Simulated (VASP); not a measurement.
These are PBEsol GGA, VASP's PBE PAW potentials (set 64) (plane waves; VASP) values and carry that method's errors.

A VASP calculation is set up with these files.

KPOINTS:
```
Automatic mesh
0
Gamma
13 13 4
0 0 0
```

POSCAR:
```
TaSb
1
    3.1056469612    -0.0000000000     0.0000000000
   -1.5528234805     2.6895691372    -0.0000000000
    0.0000000000     0.0000000000    10.1441590276
Ta Sb
2 2
Direct
  0.3333330000   0.6666670000   0.0498675227
  0.6666670000   0.3333330000   0.5498675227
  0.3333330000   0.6666670000   0.3251324773
  0.6666670000   0.3333330000   0.8251324773
```

**INCAR**
```
SYSTEM = TaSb
PREC = Accurate; ENCUT = 400; LREAL = F
LASPH = T
EDIFF = 1E-7; NELM = 100; ALGO = Normal
LMAXMIX = 6
ISMEAR = -5
GGA = PS
ISIF = 2
LWAVE = F; LCHARG = T; LORBIT = 11
NEDOS = 601
LEFG = T
```

POTCAR, in this order: Ta_pv Sb (PBE.64 set). Program: vasp_std.

Unless said otherwise, spin-orbit coupling is left out, though it shifts the bands of the heavy elements here.

Estimate the energy per atom (σ→0), band gap (on the k-mesh).

| Item | Value |
|---|---|
| energy per atom (σ→0) | -8.086 eV/atom |
| band gap (on the k-mesh) | none (metal, semimetal or under 0.01 eV) |

File OSZICAR:
```
...
DAV:   9    -0.323429467703E+02    0.18568E-02   -0.35104E-03  3080   0.492E-01    0.146E-01
DAV:  10    -0.323428661035E+02    0.80667E-04   -0.49435E-04  3236   0.168E-01    0.288E-02
DAV:  11    -0.323428493273E+02    0.16776E-04   -0.75695E-05  3256   0.593E-02    0.145E-02
DAV:  12    -0.323428531240E+02   -0.37968E-05   -0.84039E-06  3280   0.195E-02    0.251E-03
DAV:  13    -0.323428526109E+02    0.51309E-06   -0.37412E-07  2808   0.477E-03    0.124E-03
DAV:  14    -0.323428528553E+02   -0.24438E-06   -0.42559E-08  1740   0.141E-03    0.273E-04
DAV:  15    -0.323428527954E+02    0.59925E-07   -0.78315E-09  1664   0.603E-04
   1 F= -.32342853E+02 E0= -.32342853E+02  d E =0.000000E+00
```

The structure was generated: TaSb was put into the wurtzite type (P6_3mc), which need not be its known phase. It was relaxed first, which changed the volume by -53 %. The cell collapsed to c/a = 3.27, far above that of ideal wurtzite, so the values belong to a strongly distorted, hypothetical structure that only keeps the wurtzite type's symmetry.
